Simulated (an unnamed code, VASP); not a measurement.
## Cross-check of Si115C77 (amorphous film on crystalline SiC with 20 % Si on C sites, (110)) between VASP and the unnamed code

Aim: how closely do two programs agree when they are given the same cell, functional and k mesh? The cell is taken from a series of runs on this material, whose earlier steps may have relaxed, scaled, displaced or heated it; both programs get it as it stands.

Program: the unnamed code. Level of theory: plane waves, with VASP 6.6.1 beside it; PBE. Results are calculated unless marked as measured.

## Step 1: Set-up

The cell holds 192 atoms: 115 Si and 77 C. Cell: a = 8.720 Å, b = 12.332 Å, c = 30.745 Å, α = 90.0°, β = 90.0°, γ = 90.0°. It derives from SiC (zincblende SiC). As first built, before any earlier steps moved the atoms or strained the cell (in the runner's words): A 2 x 2 x 3 block of zincblende SiC (a = 4.36 A), 20 % of C replaced at random by Si with its (110) planes normal to z; the lower 67 % held fixed, the rest melted at 5000 K for 10 ps and cooled to 300 K at 100 K/ps with the Erhart-Albe potential (Erhart and Albe, Phys. Rev. B 71, 035211 (2005)); then all atoms free for 10 ps at 300 K, under. . Vacuum lies along c.

## Step 2: unnamed code: single point, PBE

The unnamed code runs on its default PAW (the set named soft_2) files.

A single point takes one fixed geometry, so differences don't come from the geometry; what else differs is listed under the comparison.

Contents of input.yaml:

```yaml
crystal:
  lattice:
    - [8.72, 0.0, 0.0]
    - [0.0, 12.33194, 0.0]
    - [0.0, 0.0, 30.74453]
  atoms:
    - { symbol: Si, position: [0.99099, 0.92789, 0.92578] }
    - { symbol: Si, position: [0.09924, 0.9695, 0.0285] }
    - { symbol: Si, position: [0.26195, 0.35409, 0.04762] }
    - { symbol: C, position: [0.39401, 0.35779, 0.09786] }
    - { symbol: Si, position: [0.26527, 0.11091, 0.04393] }
    - { symbol: C, position: [0.38707, 0.1086, 0.09593] }
    - { symbol: Si, position: [0.99422, 0.98188, 0.09909] }
    - { symbol: C, position: [0.12219, 0.98678, 0.14941] }
    - { symbol: Si, position: [0.98972, 0.23134, 0.09112] }
    - { symbol: Si, position: [0.13133, 0.23168, 0.15066] }
    - { symbol: Si, position: [0.28227, 0.09149, 0.1495] }
    - { symbol: C, position: [0.38586, 0.11015, 0.99443] }
    - { symbol: Si, position: [0.28348, 0.37167, 0.15043] }
    - { symbol: C, position: [0.37854, 0.35281, 0.99796] }
    - { symbol: Si, position: [0.00876, 0.23655, 0.99596] }
    - { symbol: C, position: [0.13414, 0.23193, 0.04583] }
    - { symbol: Si, position: [0.02325, 0.99364, 0.20395] }
    - { symbol: C, position: [0.13231, 0.98851, 0.25848] }
    - { symbol: Si, position: [0.26445, 0.35499, 0.25557] }
    - { symbol: C, position: [0.3793, 0.3526, 0.30847] }
    - { symbol: Si, position: [0.26977, 0.1064, 0.25894] }
    - { symbol: C, position: [0.3822, 0.10941, 0.31245] }
    - { symbol: Si, position: [0.01504, 0.98872, 0.31083] }
    - { symbol: C, position: [0.13385, 0.98565, 0.36301] }
    - { symbol: Si, position: [0.01462, 0.23195, 0.31073] }
    - { symbol: C, position: [0.13506, 0.23282, 0.36099] }
    - { symbol: Si, position: [0.26158, 0.10945, 0.36473] }
    - { symbol: C, position: [0.38992, 0.10853, 0.20517] }
    - { symbol: Si, position: [0.2618, 0.3569, 0.36194] }
    - { symbol: C, position: [0.392, 0.35762, 0.20469] }
[... 156 atom lines left out ...]
    - { symbol: C, position: [0.54013, 0.63693, 0.53069] }
    - { symbol: Si, position: [0.95641, 0.42159, 0.51211] }
    - { symbol: C, position: [0.9195, 0.91832, 0.59642] }
    - { symbol: Si, position: [0.22295, 0.2825, 0.55796] }
    - { symbol: Si, position: [0.52955, 0.97765, 0.50786] }
    - { symbol: Si, position: [0.89111, 0.77286, 0.59254] }
kpoints:
  mp_grid: { grid: [2, 1, 1] }
hamiltonian:
  xc: pbe
scf:
  occupations: { method: fermi_dirac, width: 0.05 }
output:
  forces: true
  populations: true
  dos:
    method: { smearing: { sigma: 0.15 } }
    de: 0.1
    projected:
      site_lists:
        C: [C]
        Si: [Si]
        amorphous: [144, 145, 146, 147, 148, 149, 150, 151, 152, 153, 154, 155, 156, 157, 158, 159, 160, 161, 162, 163, 164, 165, 166, 167, 168, 169, 170, 171, 172, 173, 174, 175, 176, 177, 178, 179, 180, 181, 182, 183, 184, 185, 186, 187, 188, 189, 190, 191]
  eigenvalues: true
  write_density: true
  write_potential: true
  volumetric_format: npy
```

On the command line:

```
> dft run input.yaml --threads 8 --pin off --max-ram 15872MiB --backend cpu --events-out ev --progress --plain --runs-dir out
```

Numbers of over 12 decimals in the logs are rounded to 6 here.

Log:

```text
Engine: dft, aarch64-unknown-linux-gnu
Pseudopotentials: kind: paw
Pseudopotential: Si, paw, valence charge 4, recommended cutoff 420 eV (normal), Si.paw
Pseudopotential: C, paw, valence charge 4, recommended cutoff 420 eV (normal), C.paw
Functional definition: PBE
  parameter kappa = 0.804
  parameter beta = 0.066725
  exchange = pbe_x(kappa = kappa, mu = beta*pi^2/3)
  correlation = pbe_c(beta = beta)
Crystal: 192 atoms, lattice volume = 3306.098 Å³
Basis set: ecut = 420 eV, 64767 PW (Γ), exchange–correlation on 120×180×432 points (8 copies of the dense FFT grid, shifted against one another)
Bands: 576, of which v1, the nominal top of the filled ones, is band 384 counted from 1 (383 counted from 0)
Symmetry: 1 space group operations
Space group: P1 (ITA 1), of the structure as read, at distance tolerance 1.5e-4 Å
k-points: 2
Non-local potential: Si, projectors of the file, l = 0: 2, l = 1: 2, l = 2: 2
Non-local potential: C, projectors of the file, l = 0: 2, l = 1: 2, l = 2: 1
PAW form: soft (Blöchl's): semilocal exchange-correlation on the pseudo side does not see the compensation charge
PAW one-centre angular grid: Si, 110 points (default); XC on 64 Gauss nodes
PAW one-centre angular grid: C, 110 points (default); XC on 64 Gauss nodes
Initial density: superposition of atomic densities (neutral atoms: chi_scale 0, normalization atom), corrected by the library's trained network
Initial wavefunctions: pseudopotential atomic-orbital guess
Functional: x = pbe(κ = 0.804, μ = 0.219515), c = pbe(β = 0.066725)
SCF iter   1: F=—  HF=-92385.397782 eV  |F-HF|=—  |Δ(HF+E_count)|=         —  Δρ=5.27e-3  dr2=9.11e0  ethr=1.77e-3  ⟨swp⟩=7.0  Hψ=6083  notcnv=0  defer=304
preconditioner: auto → LDOS  [metal: Δε(μ)=0.087 eV  Ē_g=10.361 eV  σ=0.050 eV  W_gap=0.40  n_scr=524 (ndim 8)  ℏωp=17.9 eV  f_vac=0.260  D(μ)=18.47/eV (n_scr^D=60)  β→1.0]
SCF iter   2: F=—  HF=-92385.386432 eV  |F-HF|=—  |Δ(HF+E_count)|=   1.14e-2  Δρ=4.58e-3  dr2=4.47e0  ethr=1.19e-3  ⟨swp⟩=3.0  Hψ=2008  notcnv=0  defer=329
SCF iter   3: F=—  HF=-92384.987282 eV  |F-HF|=—  |Δ(HF+E_count)|=   3.99e-1  Δρ=1.37e-3  dr2=1.83e-1  ethr=5.82e-4  ⟨swp⟩=2.0  Hψ=1359  notcnv=0  defer=329
SCF iter   4: F=—  HF=-92384.958378 eV  |F-HF|=—  |Δ(HF+E_count)|=   2.89e-2  Δρ=4.33e-4  dr2=1.52e-2  ethr=2.38e-5  ⟨swp⟩=2.0  Hψ=1845  notcnv=0  defer=329
SCF iter   5: F=—  HF=-92384.957192 eV  |F-HF|=—  |Δ(HF+E_count)|=   1.19e-3  Δρ=2.42e-4  dr2=5.98e-3  ethr=1.97e-6  ⟨swp⟩=3.5  Hψ=1900  notcnv=0  defer=329
SCF iter   6: F=—  HF=-92384.956842 eV  |F-HF|=—  |Δ(HF+E_count)|=   3.51e-4  Δρ=1.38e-4  dr2=1.99e-3  ethr=7.79e-7  ⟨swp⟩=2.0  Hψ=1447  notcnv=0  defer=329
SCF iter   7: F=—  HF=-92384.956728 eV  |F-HF|=—  |Δ(HF+E_count)|=   1.13e-4  Δρ=8.05e-5  dr2=5.94e-4  ethr=2.59e-7  ⟨swp⟩=2.0  Hψ=1450  notcnv=0  defer=329
SCF iter   8: F=—  HF=-92384.956684 eV  |F-HF|=—  |Δ(HF+E_count)|=   4.39e-5  Δρ=4.66e-5  dr2=1.94e-4  ethr=7.73e-8  ⟨swp⟩=2.5  Hψ=1497  notcnv=0  defer=329
SCF iter   9: F=—  HF=-92384.956654 eV  |F-HF|=—  |Δ(HF+E_count)|=   3.00e-5  Δρ=2.34e-5  dr2=4.90e-5  ethr=2.52e-8  ⟨swp⟩=3.0  Hψ=1535  notcnv=0  defer=329
SCF iter  10: F=—  HF=-92384.957517 eV  |F-HF|=—  |Δ(HF+E_count)|=   8.63e-4  Δρ=1.25e-5  dr2=1.18e-5  ethr=6.38e-9  ⟨swp⟩=3.0  Hψ=1860  notcnv=0  defer=329
SCF iter  11: F=—  HF=-92384.957517 eV  |F-HF|=—  |Δ(HF+E_count)|=   2.65e-7  Δρ=7.28e-6  dr2=3.16e-6  ethr=1.54e-9  ⟨swp⟩=2.0  Hψ=1291  notcnv=0  defer=329
SCF iter  12: F=—  HF=-92384.957517 eV  |F-HF|=—  |Δ(HF+E_count)|=   1.09e-7  Δρ=3.76e-6  dr2=1.08e-6  ethr=4.11e-10  ⟨swp⟩=2.0  Hψ=1454  notcnv=0  defer=329
SCF iter  13: F=—  HF=-92384.957517 eV  |F-HF|=—  |Δ(HF+E_count)|=   6.52e-8  Δρ=2.12e-6  dr2=3.46e-7  ethr=1.40e-10  ⟨swp⟩=2.0  Hψ=1511  notcnv=0  defer=329
SCF iter  14: F=—  HF=-92384.957517 eV  |F-HF|=—  |Δ(HF+E_count)|=   2.32e-8  Δρ=1.38e-6  dr2=1.54e-7  ethr=4.51e-11  ⟨swp⟩=2.0  Hψ=1524  notcnv=0  defer=329
SCF iter  15: F=-92384.957517 eV  HF=-92384.957517 eV  |F-HF|=4.95e-8  |Δ(HF+E_count)|=   1.20e-8  Δρ=8.64e-7  dr2=6.76e-8  ethr=1.30e-11  ⟨swp⟩=30.0  Hψ=13140  notcnv=0
SCF 1 converged in 15 iterations: F = -92384.957517 eV  dr2 = 6.76e-8
  greatest PAW one-centre occupation: 0.702 electrons in one spin orbital (limit 2), on the Si atom at site 0 (counted from 0), in its partial waves of l = 0
[...]
--- Löwdin populations: 192 sites ---
  site symbol       q [e]
     0     Si      4.0025
     1     Si      4.0176
     2     Si      2.9158
     3      C      4.9727
     4     Si      3.1435
     5      C      4.9621
     6     Si      3.1942
     7      C      4.9205
     8     Si      3.1553
     9     Si      4.0891
    10     Si      3.1783
    11      C      4.9926
    12     Si      3.1899
    13      C      4.9911
    14     Si      3.1944
    15      C      4.9598
    16     Si      3.1742
    17      C      4.9451
    18     Si      2.9333
    19      C      4.9387
    20     Si      2.9495
    21      C      4.9794
    22     Si      2.9510
    23      C      4.9571
[...]
184      C      4.2476
   185     Si      3.8000
   186      C      4.2069
   187     Si      3.4071
   188      C      4.9023
   189     Si      3.1435
   190     Si      3.1964
   191     Si      3.3349
  spilling = 0.011866 (of n_electrons = 768.000000)
```

The job ended after 3.3 min (8 threads of Arm Neoverse V1, shared host; peak memory 11 GiB).

## Step 3: VASP: single point, PBE

The same cell, functional, mesh and smearing now go to VASP, with its own data sets.

Lines of VASP's logs that name or quote its potential files are left out.

Contents of INCAR:

```
SYSTEM = Si115C77
PREC = Accurate
ENCUT = 520
EDIFF = 1E-06
NELM = 120
ISMEAR = -1
SIGMA = 0.05
LREAL = Auto
ALGO = Normal
GGA = PE
NBANDS = 518
LORBIT = 11
LWAVE = .FALSE.
LCHARG = .FALSE.
ISIF = 2
LASPH = .TRUE.
GGA_COMPAT = .FALSE.
```

Contents of POSCAR:

```
Si115C77
1.0
    8.7200000000      0.0000000000      0.0000000000
    0.0000000000     12.3319400000      0.0000000000
    0.0000000000      0.0000000000     30.7445300000
Si C
115 77
Direct
    0.9909900000      0.9278900000      0.9257800000
    0.0992400000      0.9695000000      0.0285000000
    0.2619500000      0.3540900000      0.0476200000
    0.2652700000      0.1109100000      0.0439300000
    0.9942200000      0.9818800000      0.0990900000
    0.9897200000      0.2313400000      0.0911200000
    0.1313300000      0.2316800000      0.1506600000
    0.2822700000      0.0914900000      0.1495000000
    0.2834800000      0.3716700000      0.1504300000
    0.0087600000      0.2365500000      0.9959600000
    0.0232500000      0.9936400000      0.2039500000
    0.2644500000      0.3549900000      0.2555700000
    0.2697700000      0.1064000000      0.2589400000
    0.0150400000      0.9887200000      0.3108300000
    0.0146200000      0.2319500000      0.3107300000
    0.2615800000      0.1094500000      0.3647300000
    0.2618000000      0.3569000000      0.3619400000
    0.0185400000      0.2058600000      0.2135900000
    0.0059400000      0.9877500000      0.4124800000
    0.0121500000      0.2337700000      0.4118300000
    0.0328900000      0.4663400000      0.9935600000
    0.2129800000      0.8627600000      0.9705100000
    0.3400500000      0.8569100000      0.0766600000
    0.2768700000      0.5901200000      0.0426700000
    0.0103600000      0.4790000000      0.0966900000
    0.9988800000      0.7309800000      0.0989200000
    0.2619800000      0.6066500000      0.1447200000
    0.3738900000      0.6128800000      0.9671600000
    0.2283300000      0.8565700000      0.1435000000
    0.1243500000      0.5656500000      0.9337600000
[... 156 atom lines left out ...]
    0.6450700000      0.2349800000      0.4655700000
    0.7089500000      0.5203200000      0.4765300000
    0.9329700000      0.0545900000      0.5066200000
    0.7831000000      0.6100900000      0.4563800000
    0.5401300000      0.6369300000      0.5306900000
    0.9195000000      0.9183200000      0.5964200000
```

Contents of KPOINTS:

```
Automatic mesh
0
Gamma
2 1 1
0 0 0
```

The projector-augmented-wave data sets are Si and C (PBE family, release 64).

On the command line:

```
> export OMP_NUM_THREADS=3
> mpirun -np 1 vasp_std
```

Log:

```text
[banner, memory and clock lines left out]
running    1 mpi-ranks, on    1 nodes
[...]
Offloading initialized ...    1 GPUs detected
[...]
LDA part: xc-table for (Slater+PW92), standard interpolation
 POSCAR, INCAR and KPOINTS ok, starting setup
[...]
entering main loop
       N       E                     dE             d eps       ncg     rms          rms(c)
DAV:   1     0.347664121613E+04    0.34766E+04   -0.32191E+05  2072   0.126E+03
DAV:   2    -0.903335243674E+03   -0.43800E+04   -0.41248E+04  2516   0.245E+02
DAV:   3    -0.140050079490E+04   -0.49717E+03   -0.48610E+03  2624   0.757E+01
DAV:   4    -0.142858685650E+04   -0.28086E+02   -0.27922E+02  2736   0.196E+01
[...]
DAV:  34    -0.127866730254E+04   -0.49476E-05   -0.31097E-07  1632   0.496E-04    0.599E-04
DAV:  35    -0.127866730471E+04   -0.21699E-05   -0.20713E-07  1656   0.410E-04    0.599E-04
DAV:  36    -0.127866730570E+04   -0.99189E-06   -0.11174E-07  1592   0.266E-04
   1 F= -.12786673E+04 E0= -.12785722E+04  d E =-.190260E+00
```

From OUTCAR (step 3):

```text
  FREE ENERGIE OF THE ION-ELECTRON SYSTEM (eV)
  ---------------------------------------------------
  free  energy   TOTEN  =     -1278.6673057043 eV

  energy  without entropy=    -1278.4770459424  energy(sigma->0) =    -1278.57217582

[... 1 further part left out ...]
```

## Step 4: Comparison

Known differences besides the potentials themselves: the cutoff is 420 eV in the unnamed code and 520 eV in VASP (PREC = Accurate, projectors in real space). Total energies have different zeros and are not compared.

The largest component of a force difference here is 42 meV/Å. Where the cell holds vacuum, a pressure given here is an average over it and none of the material.

## Step 5: Outcome

| Item | Value |
| --- | --- |
| r.m.s. force difference (single point, PBE) | 6.7 meV/Å |

What this shows: The r.m.s. force difference is 6.7 meV/Å (single point, PBE), within the 12 meV/Å picked in this series as the mark of a large difference. Such differences can come from data sets, numerical settings and the points named under the comparisons, not from the functional's error against experiment.

[Lines on the potential files, build, host, timing and source positions are cut from VASP's logs without a mark.]

[Logs are printed without paths, hosts, clocks, repeated set-up lines and the standing remarks that a program may print on its own settings, such as how far it seeks lower states.]

[Hosts, paths, dates, database ids (printed as entryN), source tags and the programs' standing remarks are cut or masked in the printed files.]

[VASP runs that did not converge can be left out without a line of their own.]
